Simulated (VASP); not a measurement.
Output of a VASP run:

File OUTCAR:
```
 ion  position               nearest neighbor table
   1  0.000  0.000  0.000-   2 2.74   3 2.74   4 2.74   2 2.74   3 2.74   2 2.74   4 2.74   2 2.74
                             3 2.74   4 2.74   3 2.74   4 2.74
   2  0.000  0.500  0.500-   1 2.74   3 2.74   4 2.74   1 2.74   4 2.74   1 2.74   3 2.74   1 2.74
                             3 2.74   4 2.74   4 2.74   3 2.74
   3  0.500  0.000  0.500-   1 2.74   2 2.74   4 2.74   1 2.74   4 2.74   2 2.74   4 2.74   4 2.74
                             1 2.74   2 2.74   1 2.74   2 2.74
   4  0.500  0.500  0.000-   1 2.74   2 2.74   3 2.74   2 2.74   3 2.74   1 2.74   3 2.74   3 2.74
                             1 2.74   2 2.74   2 2.74   1 2.74
  LATTYP: Found a simple cubic cell.
 ALAT       =     3.8697800000
 Subroutine PRICEL returns:
 Original cell was already a primitive cell.
 Subroutine GETGRP returns: Found 48 space group operations
The static configuration has the point symmetry O_h .
The dynamic configuration has the point symmetry O_h .
 Subroutine INISYM returns: Found 48 space group operations
 Subroutine IBZKPT returns following result:
 Found     20 irreducible k-points:

 Following reciprocal coordinates:
            Coordinates               Weight
  0.000000  0.000000  0.000000      1.000000
  0.142857  0.000000  0.000000      6.000000
  0.285714  0.000000  0.000000      6.000000
  0.428571  0.000000  0.000000      6.000000
  0.142857  0.142857  0.000000     12.000000
  0.285714  0.142857  0.000000     24.000000
  0.428571  0.142857  0.000000     24.000000
  0.285714  0.285714  0.000000     12.000000
  0.428571  0.285714  0.000000     24.000000
  0.428571  0.428571  0.000000     12.000000
  0.142857  0.142857  0.142857      8.000000
  0.285714  0.142857  0.142857     24.000000
  0.428571  0.142857  0.142857     24.000000
  0.285714  0.285714  0.142857     24.000000
  0.428571  0.285714  0.142857     48.000000
  0.428571  0.428571  0.142857     24.000000
  0.285714  0.285714  0.285714      8.000000
  0.428571  0.285714  0.285714     24.000000
  0.428571  0.428571  0.285714     24.000000
  0.428571  0.428571  0.428571      8.000000
   k-points           NKPTS =     20   k-points in BZ     NKDIM =     20   number of bands    NBANDS=     33
   number of dos      NEDOS =    301   number of ions     NIONS =      4
   total plane-waves  NPLWV =  21952
   dimension x,y,z NGX =    28 NGY =   28 NGZ =   28
   dimension x,y,z NGXF=    56 NGYF=   56 NGZF=   56
   ions per type =               1   3
   PREC   = accura    normal or accurate (medium, high low for compatibility)
   ISTART =      0    job   : 0-new  1-cont  2-samecut
   ICHARG =      2    charge: 1-file 2-atom 10-const
   ISPIN  =      1    spin polarized calculation?
   LNONCOLLINEAR =      F non collinear calculations
   LSORBIT =      F    spin-orbit coupling
   INIWAV =      1    electr: 0-lowe 1-rand  2-diag
   ENCUT  =  400.0 eV  29.40 Ry    5.42 a.u.   6.31  6.31  6.31*2*pi/ulx,y,z
   NELM   =    100;   NELMIN=  2; NELMDL= -5     # of ELM steps
   EDIFF  = 0.1E-05   stopping-criterion for ELM
   LREAL  =      F    real-space projection
   NLSPLINE    = F    spline interpolate recip. space projectors
   LMAXMIX     =    6 max onsite mixed and CHGCAR
   VOSKOWN=      0    Vosko Wilk Nusair interpolation
   EDIFFG = 0.1E-04   stopping-criterion for IOM
   NSW    =      0    number of steps for IOM
   NBLOCK =      1;   KBLOCK =      1    inner block; outer block
   IBRION =     -1    ionic relax: 0-MD 1-quasi-New 2-CG
   NFREE  =      0    steps in history (QN), initial steepest desc. (CG)
   ISIF   =      2    stress and relaxation
   ISYM   =      2    0-nonsym 1-usesym 2-fastsym
   TEIN   =    0.0    initial temperature
   TEBEG  =    0.0;   TEEND  =   0.0 temperature during run
   SMASS  =  -3.00    Nose mass-parameter (am)
   PSTRESS=    0.0 pullay stress
   NELECT =      56.0000    total number of electrons
   EFERMI =   0.00;   METHOD = LEGACY
   ISMEAR =     1;   SIGMA  =   0.10  broadening in eV -4-tet -1-fermi 0-gaus
   IALGO  =     38    algorithm
   LDIAG  =      T    sub-space diagonalisation (order eigenvalues)
   IMIX   =      4    mixing-type and parameters
     AMIX     =   0.40;   BMIX     =  1.00
...
```

OSZICAR:
```
       N       E                     dE             d eps       ncg     rms          rms(c)
DAV:   1     0.599709620425E+03    0.59971E+03   -0.30129E+04  1360   0.161E+03
DAV:   2    -0.166756550854E+02   -0.61639E+03   -0.60660E+03  1459   0.527E+02
DAV:   3    -0.377965461950E+02   -0.21121E+02   -0.20714E+02  1520   0.101E+02
DAV:   4    -0.381584260079E+02   -0.36188E+00   -0.36034E+00  1531   0.126E+01
DAV:   5    -0.381645584231E+02   -0.61324E-02   -0.63253E-02  1556   0.155E+00    0.219E+01
DAV:   6    -0.362867612300E+02    0.18778E+01   -0.48474E+00  1453   0.166E+01    0.855E+00
DAV:   7    -0.360843124517E+02    0.20245E+00   -0.18962E+00  1584   0.593E+00    0.298E+00
DAV:   8    -0.359936725230E+02    0.90640E-01   -0.49876E-01  1684   0.390E+00    0.127E+00
DAV:   9    -0.359866441472E+02    0.70284E-02   -0.20082E-02  1392   0.113E+00    0.127E-01
DAV:  10    -0.359866815154E+02   -0.37368E-04   -0.44947E-04  1576   0.142E-01    0.660E-02
DAV:  11    -0.359867008528E+02   -0.19337E-04   -0.62729E-05  1432   0.546E-02    0.158E-02
DAV:  12    -0.359866970195E+02    0.38333E-05   -0.71917E-06  1360   0.201E-02    0.799E-03
DAV:  13    -0.359866960289E+02    0.99061E-06   -0.50326E-07   706   0.604E-03
   1 F= -.35986696E+02 E0= -.35985596E+02  d E =-.329933E-02
```

**OUTCAR**
```
------------------------ aborting loop because EDIFF is reached ----------------------------------------
  FORCE on cell =-STRESS in cart. coord.  units (eV):
  Direction    XX          YY          ZZ          XY          YZ          ZX
  --------------------------------------------------------------------------------------
  Total        1.3913689      1.3913689      1.3913689      0.0000000      0.0000000     -0.0000000
  in kB       38.4675066     38.4675066     38.4675066      0.0000000      0.0000000     -0.0000000
  external PRESSURE =      38.4675066 kB  Pullay stress =       0.0000000 kB
  volume of cell :       57.95
      direct lattice vectors                 reciprocal lattice vectors
     3.869780000  0.000000000  0.000000000     0.258412623  0.000000000  0.000000000
     0.000000000  3.869780000  0.000000000     0.000000000  0.258412623  0.000000000
     0.000000000  0.000000000  3.869780000     0.000000000  0.000000000  0.258412623
 POSITION                                       TOTAL-FORCE (eV/Angst)
 -----------------------------------------------------------------------------------
      0.00000      0.00000      0.00000         0.000000      0.000000      0.000000
      0.00000      1.93489      1.93489         0.000000      0.000000      0.000000
      1.93489      0.00000      1.93489         0.000000      0.000000      0.000000
      1.93489      1.93489      0.00000         0.000000      0.000000      0.000000
 -----------------------------------------------------------------------------------
    total drift:                                0.000000      0.000000      0.000000
  FREE ENERGIE OF THE ION-ELECTRON SYSTEM (eV)
  ---------------------------------------------------
  free  energy   TOTEN  =       -35.9866960289 eV

  energy  without entropy=      -35.9833966971  energy(sigma->0) =      -35.98559625
```
(Selected blocks of OUTCAR.)

### POSCAR
```
TaRh3
1
    3.8697800000     0.0000000000     0.0000000000
    0.0000000000     3.8697800000     0.0000000000
    0.0000000000     0.0000000000     3.8697800000
Ta Rh
1 3
Direct
  0.0000000000   0.0000000000   0.0000000000
  0.0000000000   0.5000000000   0.5000000000
  0.5000000000   0.0000000000   0.5000000000
  0.5000000000   0.5000000000   0.0000000000
```

Task: Reconstruct the remaining input files.

Result: This is not unique; one that fits is the input of the run itself, PBE GGA, plane waves, VASP's PBE PAW potentials (set 64).

File KPOINTS:
```
Regular mesh
0
Gamma
7 7 7
```

### INCAR
```
SYSTEM  =  TaRh3
PREC  =  Accurate; ENCUT  =  400; LREAL  =  .FALSE.
LASPH  =  .TRUE.
EDIFF  =  1E-6; NELM  =  100; ALGO  =  Normal
LMAXMIX  =  6
ISMEAR  =  1; SIGMA  =  0.1
GGA  =  PE
ISIF  =  2
LWAVE  =  .FALSE.; LCHARG  =  .FALSE.
```

POTCAR, in this order: Ta_pv Rh_pv (PBE.64 set). Program: vasp_std.

The structure comes from a computed database's TaRh3 entry (Pm-3m); how it stands against other phases isn't given here. The cell was not relaxed at this level.
